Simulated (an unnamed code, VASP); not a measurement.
This is a calculation of CsRe for the unnamed code.

Contents of input.yaml:

```yaml
crystal:
  lattice:
    - [-0.0342230239, 3.42230239, 3.42230239]
    - [3.42230239, -0.0342230239, 3.42230239]
    - [3.3880793661, 3.3880793661, 0.0]
  atoms:
    - { symbol: Cs, position: [0.25, 0.25, 0.25] }
    - { symbol: Re, position: [0.5, 0.5, 0.5] }
hamiltonian:
  xc: pbe
  pseudopotentials: { kind: paw }
kpoints:
  mp_grid: { grid: [7, 7, 7] }
scf:
  occupations: { method: fermi_dirac, width: 0.05 }
output:
  forces: true
  stress: true
  eigenvalues: true
```

Potentials or basis: unnamed-code PAW.

The run is started by

```sh
$ dft run input.yaml --threads 2 --pin off --max-ram 5632MiB --backend cpu --events-out ev --progress --plain --runs-dir out
```

Question: Set up the same calculation for VASP 6.6.1. Potentials there: VASP PAW PBE potentials, release 64 (Cs_sv, Re).

Answer: As run (the cutoff follows the program's own potentials):

Contents of INCAR:

```
SYSTEM = CsRe
PREC = Accurate
ENCUT = 520
EDIFF = 1E-7
ISMEAR = -1
SIGMA = 0.05
LREAL = .False.
LASPH = .True.
NELM = 60
ALGO = Fast
ISIF = 2
LWAVE = .False.
LCHARG = .False.
GGA = PE
```

File KPOINTS:

```
Automatic mesh
0
Gamma
  7 7 7
  0 0 0
```

POSCAR

```
CsRe
1.0
   -0.0342230239      3.4223023900      3.4223023900
    3.4223023900     -0.0342230239      3.4223023900
    3.3880793661      3.3880793661      0.0000000000
Cs Re
1 1
Direct
    0.2500000000      0.2500000000      0.2500000000
    0.5000000000      0.5000000000      0.5000000000
```

Potentials or basis: VASP PAW PBE potentials, release 64 (Cs_sv, Re).

Launch:

```console
$ cat potpaw_PBE.64/Cs_sv/POTCAR potpaw_PBE.64/Re/POTCAR > POTCAR
$ mpirun -np 1 vasp_std > vasp.out
```

Both were run:

|  | VASP | unnamed code | unnamed code less VASP |
| --- | --- | --- | --- |
| gap on the k mesh at the Fermi level (eV) | none | none | - |
| pressure (GPa) | -0.8 | -1.5 | -0.71 |
| largest component of the traceless stress (GPa) | 0.02 | 0.07 | +0.051 |
| rms of the force components (eV/Å) | 0.018 | 0.009 | -0.0096 |

Atom by atom the forces differ by 0.010 eV/Å (rms over components). A gap of «none» marks a metal or a gap that the smearing closes. The two sets of potentials don't hold the same shells in valence.

The runs have no spin-orbit coupling, so splittings on Cs, Re are missing.

Run times:

|  | unnamed code | VASP |
| --- | --- | --- |
| wall time | 4.6 s | not given |
| run on | 2 threads | 1 core |
| processor | Arm Neoverse V2 | Intel Xeon Platinum 8375C (Ice Lake) |
| launch command | `dft run input.yaml --threads 2 --pin off --max-ram 5632MiB --backend cpu --events-out ev --progress --plain --runs-dir out` | `mpirun -np 1 vasp_std > vasp.out` |

Each run was timed once on a host shared with other jobs, which can slow it. A time includes anything else that the run computed. The unnamed code was a development build. These times show the scale of the cost.
